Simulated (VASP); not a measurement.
# LaBeSi (P4/nmm) in VASP: notebook

The runs below take LaBeSi through single point, relaxation of cell and atoms, with PBEsol.

Program: VASP 6.6.1. These are calculated values, not measurements. Logs are shortened: lines on timing, memory, paths and dates and some standing lists are left out, and cuts for length are marked.

### Step 1. The cell of the first run

It takes space group P4/nmm (No. 129, tetragonal). Conventional cell: a = 4.108 Å, b = 4.108 Å, c = 6.737 Å, α = 90.00°, β = 90.00°, γ = 90.00°. La (site symmetry 4mm) has 4 Be at 2.98 Å and 6 Si at 3.05 to 3.41 Å and 4 La at 3.77 Å within 3.9 Å. Si (site symmetry 4mm) has 4 Be at 2.40 Å and 6 La at 3.05 to 3.41 Å within 3.5 Å. Within 3.2 Å of Be (site symmetry -4m2) lie 4 Si at 2.40 Å and 4 Be at 2.90 Å and 4 La at 2.98 Å.

### Step 2. Single point, PBEsol

INCAR reads:

```
SYSTEM = LaBeSi
  PREC = Accurate
  ENCUT = 520
  EDIFF = 1E-7
  ISMEAR = -1
  SIGMA = 0.05
  LREAL = .FALSE.
  LASPH = .TRUE.
  NELM = 100
  ALGO = Normal
  ISIF = 2
  LWAVE = .FALSE.
  LCHARG = .FALSE.
  GGA = PS
  NBANDS = 26
```

KPOINTS reads:

```
regular mesh
0
G
  7 7 4
  0 0 0
```

POSCAR reads:

```
LaBeSi
1.0
    4.1081230328      0.0000000000      0.0000000000
    0.0000000000      4.1081230328      0.0000000000
    0.0000000000      0.0000000000      6.7371973074
La Si Be
2 2 2
Direct
    0.5000000000      0.0000000000      0.6787510259
    0.0000000000      0.5000000000      0.3212489741
    0.5000000000      0.0000000000      0.1855640334
    0.0000000000      0.5000000000      0.8144359666
    0.5000000000      0.5000000000      0.0000000000
    0.0000000000      0.0000000000      0.0000000000
```

Potentials or basis: VASP PAW PBE potentials, release 64 (La, Si, Be).

Launch:

```console
cat potpaw_PBE.64/La/POTCAR potpaw_PBE.64/Si/POTCAR potpaw_PBE.64/Be/POTCAR > POTCAR
mpirun -np 1 vasp_std > vasp.out
```

OUTCAR:

```text
SYSTEM = LaBeSi
   PREC = Accurate
   ENCUT = 520
   EDIFF = 1E-7
   ISMEAR = -1
   LREAL = .FALSE.
   LASPH = .TRUE.
   NELM = 100
   ISIF = 2
   GGA = PS

 ion  position               nearest neighbor table
   1  0.500  0.000  0.679-   5 2.98   6 2.98   5 2.98   6 2.98   4 3.05   4 3.05   4 3.05   4 3.05
                             3 3.32   3 3.41
   2  0.000  0.500  0.321-   5 2.98   6 2.98   6 2.98   5 2.98   3 3.05   3 3.05   3 3.05   3 3.05
                             4 3.32   4 3.41
   3  0.500  0.000  0.186-   5 2.40   6 2.40   5 2.40   6 2.40   2 3.05   2 3.05   2 3.05   2 3.05
                             1 3.32   1 3.41
   4  0.000  0.500  0.814-   5 2.40   6 2.40   6 2.40   5 2.40   1 3.05   1 3.05   1 3.05   1 3.05
                             2 3.32   2 3.41
   5  0.500  0.500  0.000-   3 2.40   4 2.40   3 2.40   4 2.40   1 2.98   1 2.98   2 2.98   2 2.98

   6  0.000  0.000  0.000-   3 2.40   4 2.40   4 2.40   3 2.40   2 2.98   1 2.98   1 2.98   2 2.98

  LATTYP: Found a simple tetragonal cell.
 ALAT       =     4.1081230328
 C/A-ratio  =     1.6399697024

  Lattice vectors:

 A1 = (   4.1081230328,   0.0000000000,   0.0000000000)
 A2 = (   0.0000000000,   4.1081230328,   0.0000000000)
 A3 = (   0.0000000000,   0.0000000000,   6.7371973074)

Analysis of symmetry for initial positions (statically):
=====================================================================
 Subroutine PRICEL returns:
 Original cell was already a primitive cell.

 Routine SETGRP: Setting up the symmetry group for a
 simple tetragonal supercell.

 Subroutine GETGRP returns: Found 16 space group operations
 (whereof  8 operations were pure point group operations)
 out of a pool of 16 trial point group operations.

The static configuration has the point symmetry D_2d.
 The point group associated with its full space group is D_4h.

Analysis of symmetry for dynamics (positions and initial velocities):
=====================================================================
 Subroutine PRICEL returns:
 Original cell was already a primitive cell.

 Routine SETGRP: Setting up the symmetry group for a
 simple tetragonal supercell.

 Subroutine GETGRP returns: Found 16 space group operations
 (whereof  8 operations were pure point group operations)
 out of a pool of 16 trial point group operations.

The dynamic configuration has the point symmetry D_2d.
 The point group associated with its full space group is D_4h.

 Subroutine INISYM returns: Found 16 space group operations
 (whereof  8 operations are pure point group operations),
 and found     1 'primitive' translations

----------------------------------------------------------------------------------------

                                     Primitive cell

  volume of cell :     113.7015

  direct lattice vectors                    reciprocal lattice vectors
     4.108123033  0.000000000  0.000000000     0.243420168  0.000000000  0.000000000
     0.000000000  4.108123033  0.000000000     0.000000000  0.243420168  0.000000000
     0.000000000  0.000000000  6.737197307     0.000000000  0.000000000  0.148429674

  length of vectors
     4.108123033  4.108123033  6.737197307     0.243420168  0.243420168  0.148429674

  position of ions in fractional coordinates (direct lattice)
     0.500000000  0.000000000  0.678751026
     0.000000000  0.500000000  0.321248974
     0.500000000  0.000000000  0.185564033
     0.000000000  0.500000000  0.814435967
     0.500000000  0.500000000  0.000000000
     0.000000000  0.000000000  0.000000000

  ion indices of the primitive-cell ions
   primitive index   ion index
                 1           1
                 2           2
                 3           3
                 4           4
                 5           5
                 6           6

----------------------------------------------------------------------------------------

 KPOINTS: regular mesh

Automatic generation of k-mesh.
 Grid dimensions read from file:
 generate k-points for:    7    7    4

 Generating k-lattice:

  Cartesian coordinates                     Fractional coordinates (reciprocal lattice)
     0.034774310  0.000000000  0.000000000     0.142857143  0.000000000  0.000000000
     0.000000000  0.034774310  0.000000000     0.000000000  0.142857143  0.000000000
     0.000000000  0.000000000  0.037107418     0.000000000  0.000000000  0.250000000

  Length of vectors
     0.034774310  0.034774310  0.037107418

  Shift w.r.t. Gamma in fractional coordinates (k-lattice)
     0.000000000  0.000000000  0.000000000

 Subroutine IBZKPT returns following result:
 ===========================================

 Found     30 irreducible k-points:

 Following reciprocal coordinates:
            Coordinates               Weight
  0.000000  0.000000  0.000000      1.000000
  0.142857  0.000000  0.000000      4.000000
  0.285714  0.000000  0.000000      4.000000
  0.428571  0.000000  0.000000      4.000000
  0.142857  0.142857  0.000000      4.000000
  0.285714  0.142857  0.000000      8.000000
[... 16 lines left out ...]
  0.285714  0.000000  0.500000      4.000000
  0.428571  0.000000  0.500000      4.000000
 [... further k-points ...]
   k-points           NKPTS =     30   k-points in BZ     NKDIM =     30   number of bands    NBANDS=     26
   number of dos      NEDOS =    301   number of ions     NIONS =      6
   total plane-waves  NPLWV =  51200
   dimension x,y,z NGX =    32 NGY =   32 NGZ =   50
   dimension x,y,z NGXF=    64 NGYF=   64 NGZF=  100
   ions per type =               2   2   2
   NGX,Y,Z   is equivalent  to a cutoff of  12.95, 12.95, 12.34 a.u.
   NGXF,Y,Z  is equivalent  to a cutoff of  25.90, 25.90, 24.68 a.u.
 SYSTEM =  LaBeSi
   PREC   = accura    normal or accurate (medium, high low for compatibility)
   ISTART =      0    job   : 0-new  1-cont  2-samecut
   ICHARG =      2    charge: 1-file 2-atom 10-const
   ISPIN  =      1    spin polarized calculation?
   LNONCOLLINEAR =      F non collinear calculations
   LSORBIT =      F    spin-orbit coupling
   LASPH  =      T    aspherical Exc in radial PAW
   ENCUT  =  520.0 eV  38.22 Ry    6.18 a.u.   7.64  7.64 12.53*2*pi/ulx,y,z
   NELM   =    100;   NELMIN=  2; NELMDL= -5     # of ELM steps
   EDIFF  = 0.1E-06   stopping-criterion for ELM
   LREAL  =      F    real-space projection
   EDIFFG = 0.1E-05   stopping-criterion for IOM
   NSW    =      0    number of steps for IOM
   IBRION =     -1    ionic relax: 0-MD 1-quasi-New 2-CG
   NFREE  =      0    steps in history (QN), initial steepest desc. (CG)
   ISIF   =      2    stress and relaxation
   ISYM   =      2    0-nonsym 1-usesym 2-fastsym
   POTIM  = 0.5000    time-step for ionic-motion
   TEBEG  =    0.0;   TEEND  =   0.0 temperature during run
   PSTRESS=    0.0 pullay stress
   NELECT =      34.0000    total number of electrons
   NUPDOWN=      -1.0000    fix difference up-down
   EMIN   =  10.00;   EMAX   =-10.00  energy-range for DOS
   EFERMI =   0.00;   METHOD = LEGACY
   ISMEAR =    -1;   SIGMA  =   0.05  broadening in eV -4-tet -1-fermi 0-gaus
   EFERMI_NEDOS =   21; number of points for ismear=-14 and -15
   IALGO  =     38    algorithm
   IMIX   =      4    mixing-type and parameters
     AMIX     =   0.40;   BMIX     =  1.00
     AMIX_MAG =   1.60;   BMIX_MAG =  1.00
  volume/ion in A,a.u.               =      18.95       127.88
  Fermi-wavevector in a.u.,A,eV,Ry     =   1.094744  2.068765 16.306087  1.198464
  Thomas-Fermi vector in A             =   2.231054
   LORBIT       =      0    0 simple, 1 ext, 2 COOP (PROOUT), +10 PAW based schemes
   GGA     = PS    functional components
   LHFCALC =     F    Hartree Fock is set to
   AEXX    =    0.0000 exact exchange contribution
   IVDW    =     0    specifies the selected vdW correction
   LEPSILON=     F    determine dielectric tensor
   LRPA    =     F    only Hartree local field effects (RPA)
 non-spin polarized calculation
  energy-cutoff  :      520.00
  volume of cell :      113.70
 maximum number of plane-waves:      3087
 NGX is ok and might be reduce to    32
   NGX = 15   NGY = 15   NGZ = 25

 number of electron      34.0000002 magnetization

 Free energy of the ion-electron system (eV)
  ---------------------------------------------------
  ext. energy  EPLUGINS =         0.00000000
  ---------------------------------------------------
  free energy    TOTEN  =       -32.84312176 eV

  energy without entropy =      -32.80081031  energy(sigma->0) =      -32.82196603

 E-fermi :   8.4948     XC(G=0): -10.4132

 val. band max:        8.4945158415   @ k =   0.2857   0.0000   0.2500
 cond. band min:       8.5188251901   @ k =   0.2857   0.0000   0.2500
 fundamental gap:      0.0243093486
 Fermi energy:         8.4948491343

 k-point     1 :       0.0000    0.0000    0.0000
  band No.  band energies     occupation
      1     -23.8709      2.00000
      2     -23.7398      2.00000
      3      -8.0946      2.00000
      4      -7.6464      2.00000
      5      -7.6464      2.00000
      6      -7.5299      2.00000
[... 18 lines left out ...]
     25      10.7855      0.00000
     26      10.9224      0.00000

 k-point     2 :       0.1429    0.0000    0.0000
  band No.  band energies     occupation
      1     -23.8595      2.00000
      2     -23.7412      2.00000
      3      -8.0664      2.00000
      4      -7.8075      2.00000
      5      -7.6202      2.00000
      6      -7.4608      2.00000
[... 18 lines left out ...]
     25      10.8627      0.00000
     26      10.9157      0.00000

 k-point     3 :       0.2857    0.0000    0.0000
  band No.  band energies     occupation
      1     -23.8300      2.00000
      2     -23.7478      2.00000
      3      -8.0329      2.00000
      4      -8.0247      2.00000
      5      -7.6213      2.00000
      6      -7.5512      2.00000
[... 572 lines left out ...]
 k-point    23 :       0.2857    0.0000    0.5000
  band No.  band energies     occupation
      1     -23.8280      2.00000
      2     -23.7498      2.00000
      3      -8.1046      2.00000
      4      -8.0389      2.00000
      5      -7.5391      2.00000
      6      -7.5336      2.00000
[... 18 lines left out ...]
     25      10.7452      0.00000
     26      10.7959      0.00000

 k-point    24 :       0.4286    0.0000    0.5000
  band No.  band energies     occupation
      1     -23.7937      2.00000
      2     -23.7657      2.00000
      3      -8.2216      2.00000
      4      -8.1790      2.00000
      5      -7.5223      2.00000
      6      -7.4723      2.00000
[... 18 lines left out ...]
     25      10.7693      0.00000
     26      10.7809      0.00000

 [... further k-points ...]

------------------------ aborting loop because EDIFF is reached ----------------------------------------

  FORCE on cell =-STRESS in cart. coord.  units (eV):
  Direction    XX          YY          ZZ          XY          YZ          ZX
  --------------------------------------------------------------------------------------
  -------------------------------------------------------------------------------------
  Total        0.0490098      0.0490098      0.0342016      0.0000000      0.0000000      0.0000000
  in kB        0.6906018      0.6906018      0.4819378      0.0000000      0.0000000      0.0000000
  external PRESSURE =       0.6210471 kB  Pullay stress =       0.0000000 kB

 VOLUME and BASIS-vectors are now :
 -----------------------------------------------------------------------------
  energy-cutoff  :      520.00
  volume of cell :      113.70
      direct lattice vectors                 reciprocal lattice vectors
     4.108123033  0.000000000  0.000000000     0.243420168  0.000000000  0.000000000
     0.000000000  4.108123033  0.000000000     0.000000000  0.243420168  0.000000000
     0.000000000  0.000000000  6.737197307     0.000000000  0.000000000  0.148429674

 POSITION                                       TOTAL-FORCE (eV/Angst)
 -----------------------------------------------------------------------------------
      2.05406      0.00000      4.57288         0.000000     -0.000000     -0.000915
      0.00000      2.05406      2.16432        -0.000000     -0.000000      0.000915
      2.05406      0.00000      1.25018         0.000000     -0.000000      0.017500
      0.00000      2.05406      5.48702         0.000000      0.000000     -0.017500
      2.05406      2.05406      0.00000         0.000000      0.000000     -0.000000
      0.00000      0.00000      0.00000         0.000000     -0.000000     -0.000000
 -----------------------------------------------------------------------------------
    total drift:                                0.000000      0.000000     -0.000000

  FREE ENERGIE OF THE ION-ELECTRON SYSTEM (eV)
  ---------------------------------------------------
  free  energy   TOTEN  =       -32.8431217606 eV

  energy  without entropy=      -32.8008103092  energy(sigma->0) =      -32.82196603
```

It took 81 s on 1 thread of AMD EPYC 9R45 (Zen 5), shared host; peak memory 0.24 GiB.

Results:

- Free energy: -32.8431 eV
- Pressure: 0.1 GPa
- Largest force: 0.018 eV/Å
- Band gap on the k mesh: zero (bands 17 and 18 overlap by 0.45 eV)

Forces on the atoms (eV/Å):
```
La   0.000  0.000 -0.001
La   0.000  0.000  0.001
Si   0.000  0.000  0.018
Si   0.000  0.000 -0.018
Be   0.000  0.000  0.000
Be   0.000  0.000  0.000
```

Caveat: the PAW data sets were made with another functional, which shifts forces and pressure a little; spin-orbit coupling is left out, which moves the levels of the heavy elements.

### Step 3. Relaxation of cell and atoms, PBEsol

This run uses another cell than the first one, of 19.69 Å³/atom.

INCAR reads:

```
SYSTEM = LaBeSi
PREC     = Accurate       ! precision mode
ENCUT    = 600            ! plane-wave cutoff, eV
EDIFF    = 1E-7           ! SCF threshold, eV
ISMEAR   = -1             ! smearing method
SIGMA    = 0.05           ! smearing width, eV
LREAL    = .False.        ! projectors in reciprocal space
LASPH    = .True.         ! aspherical terms in the spheres
NELM     = 100            ! most SCF steps
ALGO     = Normal         ! electronic algorithm
ISIF     = 3              ! what is computed and relaxed
LWAVE    = .False.        ! write WAVECAR
LCHARG   = .False.        ! write CHGCAR
GGA      = PS             ! functional
IBRION   = 2              ! ionic algorithm
NSW      = 90             ! ionic steps
EDIFFG   = -0.015         ! ionic threshold
```

KPOINTS reads:

```
regular mesh
0
Gamma
  7 7 4
  0 0 0
```

POSCAR reads:

```
LaBeSi
1.0
    4.0100000000      0.0000000000      0.0000000000
    0.0000000000      4.0100000000      0.0000000000
    0.0000000000      0.0000000000      7.3460000000
La Si Be
2 2 2
Direct
    0.5000000000      0.0000000000      0.6965000000
    0.0000000000      0.5000000000      0.3035000000
    0.5000000000      0.0000000000      0.1534000000
    0.0000000000      0.5000000000      0.8466000000
    0.5000000000      0.5000000000      0.0000000000
    0.0000000000      0.0000000000      0.0000000000
```

Potentials or basis: VASP PAW PBE potentials, release 64 (La, Si, Be).

Launch:

```console
cat potpaw_PBE.64/La/POTCAR potpaw_PBE.64/Si/POTCAR potpaw_PBE.64/Be/POTCAR > POTCAR
mpirun -np 1 vasp_std > vasp.out
```

Run time: 16 min. Hardware: 1 thread of AMD EPYC 9R45 (Zen 5), shared host; peak memory 0.28 GiB.

It converged, with:

```yaml
Free_energy: -32.8438 eV
Relaxed_volume: 18.97 Å³/atom
Relaxed_cell: a = 4.110 Å, b = 4.110 Å, c = 6.738 Å, α = 90.00°, β = 90.00°, γ = 90.00°
Space_group_after_relaxing_to_0.1_Å: P4/nmm (No. 129)
Energy_gained_by_relaxing: 41.3 meV/atom
Ionic_steps: 18
Pressure_after_relaxing: 0.0 GPa
Largest_force_after_relaxing: 0.006 eV/Å
Band_gap_on_the_k_mesh: zero (bands 17 and 18 overlap by 0.46 eV)
```

Forces in eV/Å, atoms in the order of the input:
```
La   0.000  0.000 -0.006
La   0.000  0.000  0.006
Si   0.000  0.000 -0.002
Si   0.000  0.000  0.002
Be   0.000  0.000  0.000
Be   0.000  0.000  0.000
```

Stress tensor (GPa, compression positive):
```
 0.00  0.00  0.00
 0.00  0.00  0.00
 0.00  0.00 -0.08
```

Step by step:
```tsv
step	energy change (eV)	largest force (eV/Å)	pressure (GPa)	volume (Å³)
1	0.0000	0.7300	1.04	118.12
2	-0.0466	0.4503	-0.80	120.31
3	-0.0526	0.3173	-1.67	121.43
4	-0.0878	0.2197	-0.79	119.43
5	-0.1005	0.3701	0.23	117.37
6	-0.1350	0.3450	0.22	116.30
7	-0.2193	0.1277	0.68	113.01
8	-0.2132	0.2540	1.15	111.60
9	-0.2220	0.1556	0.82	112.58
10	-0.2303	0.2787	-1.34	115.18
11	-0.2353	0.1818	-0.56	114.19
12	-0.2438	0.1394	0.18	113.21
13	-0.2438	0.1385	0.21	113.17
14	-0.2470	0.0556	0.02	113.63
15	-0.2475	0.0277	-0.08	113.91
16	-0.2475	0.0194	0.16	113.61
17	-0.2476	0.0157	0.05	113.75
18	-0.2476	0.0059	-0.03	113.84
```

Final structure:
```yaml
crystal:
  lattice:
    - [4.11023, 0.00000, 0.00000]
    - [0.00000, 4.11023, 0.00000]
    - [0.00000, 0.00000, 6.73837]
  atoms:
    - { symbol: La, position: [0.50000, 0.00000, 0.67896] }
    - { symbol: La, position: [0.00000, 0.50000, 0.32104] }
    - { symbol: Si, position: [0.50000, 0.00000, 0.18600] }
    - { symbol: Si, position: [0.00000, 0.50000, 0.81400] }
    - { symbol: Be, position: [0.50000, 0.50000, 0.00000] }
    - { symbol: Be, position: [0.00000, 0.00000, 0.00000] }
```

Levels at points of the mesh, in eV from the Fermi level:
```
           k point  band 14  band 15  band 16  band 17  band 18  band 19  band 20  band 21
(0.00, 0.00, 0.00)    -2.15    -0.97    -0.90    -0.09    -0.09     0.99     1.25     1.58
(0.00, 0.00, 0.50)    -1.82    -1.59    -1.55     0.30     0.30     1.41     1.41     1.62
```

Caveat: the PAW data sets were made with another functional, which shifts forces and pressure a little; spin-orbit coupling is left out, which moves the levels of the heavy elements.
